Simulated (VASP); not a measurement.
Set up this calculation in VASP 6.6.1, as the native input.

```yaml
Task: band structure
Functional: PBE
Potentials_or_basis: VASP PAW PBE potentials, release 54 (Ir, S)
Cutoff: 900 eV
k_mesh: 9 × 9 × 9
Occupations: fermi-dirac, width 0.05 eV
Spin: no spin polarisation
Further_INCAR_settings: ALGO = Normal; EDIFF = 1e-06; NBANDS = 14
```

The system is IrS.

```
Ir S
1.0
     0.00000    2.67211    2.67211
     2.67211    0.00000    2.67211
     2.67211    2.67211    0.00000
Ir S
1 1
Direct
  0.00000 0.00000 0.00000
  0.50000 0.50000 0.50000
```

The cell was built by a generator and needn't be a form met in nature.

These files were run (other wordings do the same):

POSCAR

```
IrS
1.0
    0.0000000000      2.6721059400      2.6721059400
    2.6721059400      0.0000000000      2.6721059400
    2.6721059400      2.6721059400      0.0000000000
Ir S
1 1
Direct
    0.0000000000      0.0000000000      0.0000000000
    0.5000000000      0.5000000000      0.5000000000
```

INCAR.step1

```
SYSTEM = IrS
PREC = Accurate
ENCUT = 900
EDIFF = 1E-6
ISMEAR = -1
SIGMA = 0.05
LREAL = .False.
LASPH = .True.
NELM = 100
ALGO = Normal
ISIF = 2
LWAVE = .False.
LCHARG = .True.
LMAXMIX = 4
GGA = PE
NBANDS = 14
```

KPOINTS.step1

```
Automatic mesh
0
Gamma
  9 9 9
  0 0 0
```

INCAR.step2

```
SYSTEM = IrS
PREC = Accurate
ENCUT = 900
EDIFF = 1E-6
ISMEAR = 0
SIGMA = 0.05
LREAL = .False.
LASPH = .True.
NELM = 100
ALGO = Normal
ISIF = 2
LWAVE = .False.
LCHARG = .False.
LMAXMIX = 4
GGA = PE
NBANDS = 14
ICHARG = 11
```

KPOINTS.step2

```
path GXWKGLUWLK,UX
20
line-mode
reciprocal
 0.0000000000  0.0000000000  0.0000000000  G
 0.5000000000  0.0000000000  0.5000000000  X

 0.5000000000  0.0000000000  0.5000000000  X
 0.5000000000  0.2500000000  0.7500000000  W

 0.5000000000  0.2500000000  0.7500000000  W
 0.3750000000  0.3750000000  0.7500000000  K

 0.3750000000  0.3750000000  0.7500000000  K
 0.0000000000  0.0000000000  0.0000000000  G

 0.0000000000  0.0000000000  0.0000000000  G
 0.5000000000  0.5000000000  0.5000000000  L

 0.5000000000  0.5000000000  0.5000000000  L
 0.6250000000  0.2500000000  0.6250000000  U

 0.6250000000  0.2500000000  0.6250000000  U
 0.5000000000  0.2500000000  0.7500000000  W

 0.5000000000  0.2500000000  0.7500000000  W
 0.5000000000  0.5000000000  0.5000000000  L

 0.5000000000  0.5000000000  0.5000000000  L
 0.3750000000  0.3750000000  0.7500000000  K

 0.6250000000  0.2500000000  0.6250000000  U
 0.5000000000  0.0000000000  0.5000000000  X
```

Potentials or basis: VASP PAW PBE potentials, release 54 (Ir, S).

Command:

```sh
$ cat potpaw_PBE.54/Ir/POTCAR potpaw_PBE.54/S/POTCAR > POTCAR
$ cp INCAR.step1 INCAR
$ cp KPOINTS.step1 KPOINTS
$ mpirun -np 1 vasp_std > vasp.out
$ cp INCAR.step2 INCAR
$ cp KPOINTS.step2 KPOINTS
$ mpirun -np 1 vasp_std > vasp.out
```

It gave:

- Band gap along the path: none (metal or under the smearing width)

Caveat: the log is that of the step along the path at fixed density, whose energy, stress, charges and moments have no meaning; spin-orbit coupling is left out, which moves the levels of the heavy elements.

Wall time 83 s on 1 thread of AMD EPYC 9R45 96-Core Processor (Zen 5) (shared host), peak memory 0.4 GiB.
